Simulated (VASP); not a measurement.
Computed with PBE GGA, VASP's PBE PAW potentials (set 64) (plane waves; VASP).

VASP ran on this input.

File KPOINTS:
```
Automatic mesh
0
Gamma
  8 8 11
0 0 0
```

### INCAR
```
ALGO  =  Normal
EDIFF  =  1E-7
ENCUT  =  520
GGA  =  PE
ISIF  =  2
ISMEAR  =  -5
LASPH  =  .TRUE.
LCHARG  =  .TRUE.
LEFG  =  .TRUE.
LMAXMIX  =  6
LORBIT  =  11
LREAL  =  .FALSE.
LWAVE  =  .FALSE.
NEDOS  =  601
NELM  =  100
PREC  =  Accurate
SYSTEM  =  IrO2
```

File POSCAR:
```
IrO2
1
    4.5426442043     0.0000000000     0.0000000000
    0.0000000000     4.5426442043     0.0000000000
    0.0000000000     0.0000000000     3.1866841834
Ir O
2 4
Direct
  0.0000000000   0.0000000000   0.0000000000
  0.5000000000   0.5000000000   0.5000000000
  0.3082973773   0.3082973773   0.0000000000
  0.8082973773   0.1917026227   0.5000000000
  0.1917026227   0.8082973773   0.5000000000
  0.6917026227   0.6917026227   0.0000000000
```

POTCAR, in this order: Ir O (PBE.64 set). Program: vasp_std.

Unless said otherwise, spin-orbit coupling is left out, though it shifts the bands of the heavy elements here.

Question: Predict the energy per atom (σ→0), band gap (on the k-mesh).

Answer: 
The energy per atom (σ→0) comes out as -7.044 eV/atom and the band gap (on the k-mesh) comes out as none (metal, semimetal or under 0.01 eV).

OSZICAR:
```
...
DAV:   8    -0.422720182065E+02    0.10572E+00   -0.69855E-01  7129   0.909E+00    0.107E+00
DAV:   9    -0.422682812630E+02    0.37369E-02   -0.30978E-02  5525   0.138E+00    0.521E-01
DAV:  10    -0.422659620904E+02    0.23192E-02   -0.78409E-03  6161   0.107E+00    0.140E-01
DAV:  11    -0.422658608585E+02    0.10123E-03   -0.14447E-03  5376   0.263E-01    0.536E-02
DAV:  12    -0.422658668095E+02   -0.59510E-05   -0.80065E-05  6488   0.124E-01    0.327E-02
DAV:  13    -0.422658673319E+02   -0.52234E-06   -0.16959E-05  5617   0.309E-02    0.484E-03
DAV:  14    -0.422658672375E+02    0.94355E-07   -0.67558E-07  5785   0.638E-03
   1 F= -.42265867E+02 E0= -.42265867E+02  d E =0.000000E+00
```

The compound is IrO2 in the rutile structure. It was relaxed first.
